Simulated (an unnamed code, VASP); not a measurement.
# Ni8O (O/Ni(111)) in two plane-wave programs, part 2 of 3

Aim: how closely do two programs agree when they are given the same cell, functional and k mesh? Of the first pair: The structure shown is the start of the unnamed-code relaxation below; VASP solves that cell, so the two are compared at the walk's first step.

VASP 6.6.1 and the unnamed code.

So far: The starting structure; the unnamed code: relaxation, PBE.

## 3. VASP: single point, PBE, start cell, pair 1

Level of this step: PBE, spin-polarised from a ferromagnetic start; plane waves and PAW (Ni, O) (VASP).

The same cell, functional, mesh and smearing now go to VASP, with its own data sets.

Lines of VASP's logs that name or quote its potential files are left out.

Contents of INCAR:

```
SYSTEM = Ni8O
PREC = Accurate
ENCUT = 520
EDIFF = 1E-06
NELM = 200
ISMEAR = -1
SIGMA = 0.1
LREAL = .FALSE.
ALGO = Normal
GGA = PE
NBANDS = 121
ISPIN = 2
MAGMOM = 0.71 0.72 0.71 0.19 0.73 0.71 0.61 0.36 0.71 0.72 0.71 0.19 0.73 0.71 0.61 0.36 0.04 0.04
LASPH = .TRUE.
LMAXMIX = 4
LORBIT = 11
LWAVE = .FALSE.
LCHARG = .FALSE.
ISIF = 2
LDIPOL = .TRUE.
IDIPOL = 3
DIPOL = 0.5 0.5 0.493
LVHAR = .TRUE.
GGA_COMPAT = .FALSE.
NELMDL = -8
KPAR = 4
```

Contents of POSCAR:

```
Ni8O
1.0
    4.9780317395      0.0000000000      0.0000000000
    2.4890158698      4.3111019473      0.0000000000
    0.0000000000      0.0000000000     25.3914173362
Ni O
16 2
Direct
    0.0000000261      0.0000000000      0.3544504775
    0.1666666918      0.1666666687      0.4344882703
    0.3333333574      0.3333333374      0.5142598709
    0.0000000261      0.0000000000      0.5932306102
    0.0000000231      0.5000000061      0.3544504775
    0.1666666887      0.6666666748      0.4344882703
    0.3333333544      0.8333333435      0.5142598709
    0.0000000231      0.5000000061      0.5932306102
    0.5000000261      0.0000000000      0.3544504775
    0.6666666918      0.1666666687      0.4344882703
    0.8333333574      0.3333333374      0.5142598709
    0.5000000261      0.0000000000      0.5932306102
    0.5000000231      0.5000000061      0.3544504775
    0.6666666888      0.6666666748      0.4344882703
    0.8333333544      0.8333333435      0.5142598709
    0.5000000231      0.5000000061      0.5932306102
    0.1666666918      0.1666666687      0.6455495092
    0.6666666918      0.1666666687      0.6455495092
```

Contents of KPOINTS:

```
Automatic mesh
0
Gamma
6 6 1
0 0 0
```

PAW data sets: Ni and O (PBE family, release 64).

On the command line:

```console
$ mpirun -np 4 vasp_std
```

Numbers of over 12 decimals in the logs are rounded to 6 here.

The program printed:

```text
[banner, memory and clock lines left out]
running    4 mpi-ranks, on    1 nodes
 distrk:  each k-point on    1 cores,    4 groups
 distr:  one band on    1 cores,    1 groups

 POSCAR found type information on POSCAR NiO
 POSCAR found :  2 types and      18 ions
|                                                                             |
|               ----> ADVICE to this user running VASP <----                  |
|                                                                             |
|     You have a (more or less) 'large supercell' and for larger cells it     |
|     might be more efficient to use real-space projection operators.         |
|     Therefore, try LREAL= Auto in the INCAR file.                           |
|     Mind: For very accurate calculation, you might also keep the            |
|     reciprocal projection scheme (i.e. LREAL=.FALSE.).                      |
|                                                                             |

 LDA part: xc-table for (Slater+PW92), standard interpolation
 POSCAR, INCAR and KPOINTS ok, starting setup
 FFT: planning ... GRIDC
 FFT: planning ... GRID_SOFT
 FFT: planning ... GRID
 WAVECAR not read
 entering main loop
       N       E                     dE             d eps       ncg     rms          rms(c)
DAV:   1     0.141965844042E+04    0.14197E+04   -0.74587E+04  6292   0.151E+03
DAV:   2     0.877038907080E+02   -0.13320E+04   -0.12462E+04  6316   0.347E+02
DAV:   3    -0.982541699109E+02   -0.18596E+03   -0.16239E+03  7659   0.155E+02
DAV:   4    -0.116213099288E+03   -0.17959E+02   -0.17330E+02  6904   0.464E+01
DAV:   5    -0.116560217770E+03   -0.34712E+00   -0.34676E+00  6784   0.651E+00
DAV:   6    -0.116575101942E+03   -0.14884E-01   -0.14884E-01  9072   0.990E-01
DAV:   7    -0.116575402065E+03   -0.30012E-03   -0.30012E-03  8112   0.128E-01
DAV:   8    -0.116575410643E+03   -0.85780E-05   -0.85781E-05  8712   0.209E-02    0.442E+01
DAV:   9    -0.138695537617E+03   -0.22120E+02   -0.18334E+02  7901   0.146E+02    0.686E+01
DAV:  10    -0.171016039153E+03   -0.32321E+02   -0.12139E+02  8213   0.163E+02    0.882E+01
DAV:  11    -0.109751661555E+03    0.61264E+02   -0.85609E+01  8999   0.810E+01    0.514E+01
DAV:  12    -0.113601699999E+03   -0.38500E+01   -0.56543E+01  7467   0.976E+01    0.585E+01
DAV:  13    -0.112237837584E+03    0.13639E+01   -0.80606E+01  7052   0.932E+01    0.543E+01
DAV:  14    -0.101527185603E+03    0.10711E+02   -0.38374E+01  8393   0.665E+01    0.348E+01
[...]
DAV:  58    -0.956383824532E+02   -0.76537E-05   -0.13039E-07  4236   0.159E-03    0.244E-03
DAV:  59    -0.956383838109E+02   -0.13577E-05   -0.40973E-08  4040   0.135E-03    0.211E-03
DAV:  60    -0.956383960807E+02   -0.12270E-04   -0.68714E-08  4158   0.112E-03    0.145E-03
DAV:  61    -0.956383993981E+02   -0.33174E-05   -0.21574E-08  4186   0.648E-04    0.134E-03
DAV:  62    -0.956384028843E+02   -0.34863E-05   -0.11485E-08  4044   0.564E-04    0.161E-03
DAV:  63    -0.956384051686E+02   -0.22842E-05   -0.96039E-09  4103   0.498E-04    0.122E-03
DAV:  64    -0.956384068159E+02   -0.16473E-05   -0.83527E-09  4070   0.470E-04    0.758E-04
DAV:  65    -0.956384072776E+02   -0.46170E-06   -0.36857E-09  4029   0.217E-04
   1 F= -.95638407E+02 E0= -.95175911E+02  d E =-.924992E+00  mag=    10.3389
```

Parts of OUTCAR (step 3):

```text
ion  position               nearest neighbor table
   1  0.000  0.000  0.354-   5 2.49  13 2.49   9 2.49   9 2.49   6 2.49  13 2.49   5 2.49  10 2.49
                             2 2.49
   2  0.167  0.167  0.434-   7 2.48   3 2.48  11 2.48  14 2.49   6 2.49  10 2.49  10 2.49  14 2.49
                             6 2.49   9 2.49   1 2.49   5 2.49
   3  0.333  0.333  0.514-   8 2.47  16 2.47  12 2.47   2 2.48  10 2.48   6 2.48   7 2.49  15 2.49
                            11 2.49  11 2.49  15 2.49   7 2.49
   4  0.000  0.000  0.593-  18 1.96  17 1.96  15 2.47   7 2.47  11 2.47   8 2.49  16 2.49  12 2.49
                            12 2.49  16 2.49   8 2.49
   5  0.000  0.500  0.354-   1 2.49   9 2.49  13 2.49  13 2.49   9 2.49   1 2.49  14 2.49   6 2.49
                             2 2.49
   6  0.167  0.667  0.434-  15 2.48   7 2.48   3 2.48  10 2.49   2 2.49  14 2.49  14 2.49   1 2.49
                             2 2.49  10 2.49   5 2.49  13 2.49
   7  0.333  0.833  0.514-  12 2.47   4 2.47  16 2.47   2 2.48  14 2.48   6 2.48   3 2.49  11 2.49
                            15 2.49  15 2.49  11 2.49   3 2.49
   8  0.000  0.500  0.593-  17 1.96   3 2.47  11 2.47  15 2.47   4 2.49  12 2.49  16 2.49  16 2.49
                            12 2.49   4 2.49
   9  0.500  0.000  0.354-  13 2.49   5 2.49   1 2.49   1 2.49  14 2.49   5 2.49  13 2.49   2 2.49
                            10 2.49
  10  0.667  0.167  0.434-  15 2.48  11 2.48   3 2.48   6 2.49  14 2.49   2 2.49   2 2.49   6 2.49
                            14 2.49   1 2.49   9 2.49  13 2.49
  11  0.833  0.333  0.514-  16 2.47   8 2.47   4 2.47  10 2.48   2 2.48  14 2.48  15 2.49   7 2.49
                             3 2.49   3 2.49   7 2.49  15 2.49
  12  0.500  0.000  0.593-  17 1.96  18 1.96   7 2.47  15 2.47   3 2.47  16 2.49   8 2.49   4 2.49
                             4 2.49   8 2.49  16 2.49
  13  0.500  0.500  0.354-   9 2.49   1 2.49   5 2.49   5 2.49   1 2.49   9 2.49   6 2.49  14 2.49
                            10 2.49
  14  0.667  0.667  0.434-  15 2.48   7 2.48  11 2.48  10 2.49   2 2.49   6 2.49   6 2.49   9 2.49
                             2 2.49  10 2.49   5 2.49  13 2.49
  15  0.833  0.833  0.514-   4 2.47  12 2.47   8 2.47  10 2.48   6 2.48  14 2.48  11 2.49   3 2.49
                             7 2.49   7 2.49   3 2.49  11 2.49
  16  0.500  0.500  0.593-  18 1.96  11 2.47   3 2.47   7 2.47  12 2.49   4 2.49   8 2.49   8 2.49
                             4 2.49  12 2.49
  17  0.167  0.167  0.646-  12 1.96   4 1.96   8 1.96
  18  0.667  0.167  0.646-   4 1.96  12 1.96  16 1.96

  LATTYP: Found a hexagonal cell.
 ALAT       =     4.9780317396
 C/A-ratio  =     5.1006941427

 Subroutine GETGRP returns: Found  2 space group operations
 (whereof  2 operations were pure point group operations)

The static configuration has the point symmetry C_1h.

 Found     13 irreducible k-points:

   k-points           NKPTS =     13   k-points in BZ     NKDIM =     13   number of bands    NBANDS=    121

   dimension x,y,z NGX =    40 NGY =   40 NGZ =  192
   dimension x,y,z NGXF=    80 NGYF=   80 NGZF=  384

   ENCUT  =  520.0 eV  38.22 Ry    6.18 a.u.   9.26  9.26 47.21*2*pi/ulx,y,z

   NELECT =     172.0000    total number of electrons

 k-points in reciprocal lattice and weights: Automatic mesh
   0.00000000  0.00000000  0.00000000       0.028
   0.16666667  0.00000000  0.00000000       0.111
   0.00000000  0.16666667  0.00000000       0.056
   0.33333333 -0.00000000  0.00000000       0.111
   0.00000000  0.33333333  0.00000000       0.056
   0.50000000  0.00000000  0.00000000       0.056
   0.00000000  0.50000000  0.00000000       0.028
   0.33333333  0.16666667  0.00000000       0.056
   0.16666667  0.33333333  0.00000000       0.111
   0.50000000  0.16666667  0.00000000       0.111
   0.33333333  0.50000000  0.00000000       0.111
  -0.16666667  0.33333333  0.00000000       0.111
  -0.33333333  0.33333333  0.00000000       0.056

 dipolmoment           0.000000      0.000000      0.239215 electrons x Angstroem

 average (electrostatic) potential at core
       1 -91.9788       2 -92.2337       3 -92.2456       4 -92.5543       5 -91.9970
       6 -92.2284       7 -92.1705       8 -92.1972       9 -91.9788      10 -92.2337
      11 -92.2456      12 -92.5543      13 -91.9970      14 -92.2284      15 -92.1705
      16 -92.1972      17 -76.6124      18 -76.6124

 E-fermi :  -0.8457

 spin component 1
 k-point     1 :       0.0000    0.0000    0.0000
  band No.  band energies     occupation
    ...
     87      -1.2552      0.98362
     88      -1.2486      0.98252
     89      -1.2422      0.98138
     90      -1.0631      0.89784
     91      -0.9985      0.82163
     92      -0.3885      0.01023
     93      -0.0251      0.00027
     94       0.0172      0.00018
     95       0.1644      0.00004
     96       0.8515      0.00000
    ...

 k-point     2 :       0.1667    0.0000    0.0000
  band No.  band energies     occupation
    ...
     86      -1.3571      0.99402
     87      -1.3212      0.99146
     88      -1.3072      0.99019
     89      -1.2409      0.98115
     90      -1.1252      0.94241
     91      -0.8174      0.42957
     92      -0.5466      0.04780
     93      -0.3313      0.00580
     94      -0.1347      0.00082
     95       0.1654      0.00004
    ...

 k-point     3 :       0.0000    0.1667    0.0000
  band No.  band energies     occupation
    ...
     87      -1.3591      0.99414
     88      -1.3554      0.99392
     89      -1.1479      0.95353
     90      -0.9770      0.78796
     91      -0.8670      0.55306
     92      -0.4261      0.01483
     93      -0.3596      0.00768
     94      -0.0338      0.00030
     95       0.0881      0.00009
     96       0.2364      0.00002
    ...

 k-point     4 :       0.3333   -0.0000    0.0000
  band No.  band energies     occupation
    ...
     87      -1.4066      0.99635
     88      -1.3471      0.99340
     89      -1.2156      0.97584
     90      -1.1368      0.94836
     91      -1.0278      0.86072
     92      -0.7395      0.25697
     93      -0.6177      0.09280
     94       0.2399      0.00002
     95       0.2430      0.00002
     96       0.6287      0.00000
    ...

 k-point     5 :       0.0000    0.3333    0.0000
  band No.  band energies     occupation
    ...
     86      -1.4555      0.99776
     87      -1.4315      0.99715
     88      -1.3774      0.99512
     89      -1.2902      0.98840
     90      -1.1007      0.92753
     91      -0.8318      0.46531
     92      -0.6637      0.13938
     93      -0.3124      0.00481
     94       0.2004      0.00003
     95       0.3181      0.00001
    ...

 k-point     6 :       0.5000    0.0000    0.0000
  band No.  band energies     occupation
    ...
     88      -1.3599      0.99419
     89      -1.1435      0.95156
     90      -1.1435      0.95156
     91      -0.9662      0.76940
     92      -0.9662      0.76940
     93      -0.1095      0.00063
     94      -0.1095      0.00063
     95       0.3268      0.00001
     96       0.3268      0.00001
     97       1.1086      0.00000
    ...

  Total       -0.1549621     -4.3908941     -6.5325520     -0.0000000     -0.1537717     -0.0000000
  in kB       -0.4556204    -12.9101309    -19.2070453     -0.0000000     -0.4521203     -0.0000000
  external PRESSURE =     -10.8575988 kB  Pullay stress =       0.0000000 kB

  energy-cutoff  :      520.00
  volume of cell :      544.92
      direct lattice vectors                 reciprocal lattice vectors
     4.978031740  0.000000000  0.000000000     0.200882608 -0.115979628  0.000000000
     2.489015870  4.311101947  0.000000000     0.000000000  0.231959256  0.000000000
     0.000000000  0.000000000 25.391417336     0.000000000  0.000000000  0.039383386

 POSITION                                       TOTAL-FORCE (eV/Angst)
 -----------------------------------------------------------------------------------
      0.00000      0.00000      9.00000        -0.000000     -0.005116      0.161260
      1.24451      0.71852     11.03227         0.000000      0.022274     -0.171154
      2.48902      1.43703     13.05779         0.000000      0.094236     -0.342245
      0.00000      0.00000     15.06297         0.000000      0.218359      2.187758
      1.24451      2.15555      9.00000         0.000000      0.003978      0.128977
      2.48902      2.87407     11.03227        -0.000000     -0.007861     -0.172228
      3.73352      3.59258     13.05779        -0.000000     -0.049633     -0.023578
      1.24451      2.15555     15.06297        -0.000000     -0.324035      0.945469
      2.48902      0.00000      9.00000        -0.000000     -0.005116      0.161260
      3.73352      0.71852     11.03227         0.000000      0.022274     -0.171154
      4.97803      1.43703     13.05779         0.000000      0.094236     -0.342245
      2.48902      0.00000     15.06297         0.000000      0.218359      2.187758
      3.73352      2.15555      9.00000         0.000000      0.003978      0.128977
      4.97803      2.87407     11.03227        -0.000000     -0.007861     -0.172228
      6.22254      3.59258     13.05779        -0.000000     -0.049633     -0.023578
      3.73352      2.15555     15.06297        -0.000000     -0.324035      0.945469
      1.24451      0.71852     16.39142         0.000000      0.047798     -2.714260
      3.73352      0.71852     16.39142         0.000000      0.047798     -2.714260
 -----------------------------------------------------------------------------------
    total drift:                               -0.000281     -0.000023     -0.004686

  FREE ENERGIE OF THE ION-ELECTRON SYSTEM (eV)
  ---------------------------------------------------
  free  energy   TOTEN  =       -95.6384072776 eV

  energy  without entropy=      -94.7134153171  energy(sigma->0) =      -95.17591130

 vacuum level on the upper side and lower side of the slab         6.227         4.210

 total charge
# of ion       s       p       d       tot
------------------------------------------
    1        0.487   0.380   8.304   9.171
    2        0.493   0.495   8.312   9.300
    3        0.496   0.502   8.316   9.314
    4        0.474   0.555   8.293   9.322
    5        0.489   0.380   8.300   9.169
    6        0.494   0.495   8.313   9.302
    7        0.502   0.507   8.325   9.334
    8        0.471   0.457   8.316   9.244
    9        0.487   0.380   8.304   9.171
   10        0.493   0.495   8.312   9.300
   11        0.496   0.502   8.316   9.314
   12        0.474   0.555   8.293   9.322
   13        0.489   0.380   8.300   9.169
   14        0.494   0.495   8.313   9.302
   15        0.502   0.507   8.325   9.334
   16        0.471   0.457   8.316   9.244
   17        1.600   3.220   0.000   4.820
   18        1.600   3.220   0.000   4.820
--------------------------------------------------
tot         11.010  13.984 132.959 157.953

 magnetization (x)
# of ion       s       p       d       tot
------------------------------------------
    1       -0.007  -0.023   0.694   0.664
    2       -0.006  -0.024   0.720   0.690
    3       -0.006  -0.024   0.719   0.690
    4       -0.006  -0.011   0.436   0.419
    5       -0.003  -0.023   0.722   0.696
    6       -0.005  -0.024   0.694   0.665
    7       -0.007  -0.020   0.597   0.570
    8       -0.006  -0.012   0.721   0.703
    9       -0.007  -0.023   0.694   0.664
   10       -0.006  -0.024   0.720   0.690
   11       -0.006  -0.024   0.719   0.690
   12       -0.006  -0.011   0.436   0.419
   13       -0.003  -0.023   0.722   0.696
   14       -0.005  -0.024   0.694   0.665
   15       -0.007  -0.020   0.597   0.570
   16       -0.006  -0.012   0.721   0.703
   17        0.002   0.139   0.000   0.141
   18        0.002   0.139   0.000   0.141
--------------------------------------------------
tot         -0.088  -0.046  10.610  10.477

[... 6 further parts left out ...]
```

## 4. Differences

Known differences besides the potentials themselves: VASP starts from the moments at which the unnamed code ended; the data sets hold 300 valence electrons in the unnamed code (on its default PAW (the set named soft_2) files) and 172 in VASP; the cutoff is 420 eV in the unnamed code and 520 eV in VASP. Total energies have different zeros and are not compared.

Forces on 7 of the 18 atoms, those with the largest forces and the largest differences (eV/Å; atoms numbered as in POSCAR):

```
atom       unnamed x, y, z          VASP x, y, z
 Ni3  0.000, 0.097, -0.346  0.000, 0.094, -0.342
 Ni4   0.000, 0.238, 2.247   0.000, 0.218, 2.188
 Ni8  0.000, -0.347, 0.960  0.000, -0.324, 0.945
Ni12   0.000, 0.238, 2.247   0.000, 0.218, 2.188
Ni16  0.000, -0.347, 0.960  0.000, -0.324, 0.945
 O17  0.000, 0.049, -2.785  0.000, 0.048, -2.714
 O18  0.000, 0.049, -2.785  0.000, 0.048, -2.714
```

The forces differ by 19 meV/Å r.m.s., which is 2.7 % of the r.m.s. force of 0.705 eV/Å (both taken over all components). Moments aren't recorded for both runs of this pair, so they may hold unlike magnetic states. Where the cell holds vacuum, a pressure given here is an average over it and none of the material.

## 5. The unnamed code: relaxation, PBE

This run makes the geometry at which the two programs are then compared.

The structure compared here is the end of the unnamed-code relaxation.

This is the run of step 2 again, met here at its other cell.

(Continued in part 3 of 3.)

[Lines on the potential files, build, host, timing and source positions are cut from VASP's logs without a mark.]

[Logs are printed without paths, hosts, clocks, repeated set-up lines and the standing remarks that a program may print on its own settings, such as how far it seeks lower states.]

[Hosts, paths, dates, database ids (printed as entryN), source tags and the programs' standing remarks are cut or masked in the printed files.]

[VASP runs that did not converge can be left out without a line of their own.]
